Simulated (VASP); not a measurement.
Consider the following.

```yaml
crystal:
  lattice:
    - [1.83595, -3.17995, 0.00000]
    - [1.83595, 3.17995, 0.00000]
    - [0.00000, 0.00000, 6.21858]
  atoms:
    - { symbol: Sn, position: [0.00000, 0.00000, 0.00000] }
    - { symbol: S, position: [0.33333, 0.66667, 0.23501] }
    - { symbol: S, position: [0.66667, 0.33333, 0.76499] }
```

Method: r2SCAN meta-GGA, VASP's PBE PAW potentials (set 64) (plane waves; VASP 6.6.1). Run with 400 eV cut-off, 6×6×4 Γ-centred mesh, Gaussian smearing of 0.050 eV, potentials Sn_d S.

Task: Predict the energy per atom (σ→0).

Result: 
| Item | Result |
|---|---|
| energy per atom (σ→0) | -14.076 eV/atom |

Total energies compare only between runs with the same potentials, cut-off and functional.

The compound is SnS2 in the 1T layered structure. It was relaxed first, which changed the volume by +7 %. The start is the result of an earlier pass.
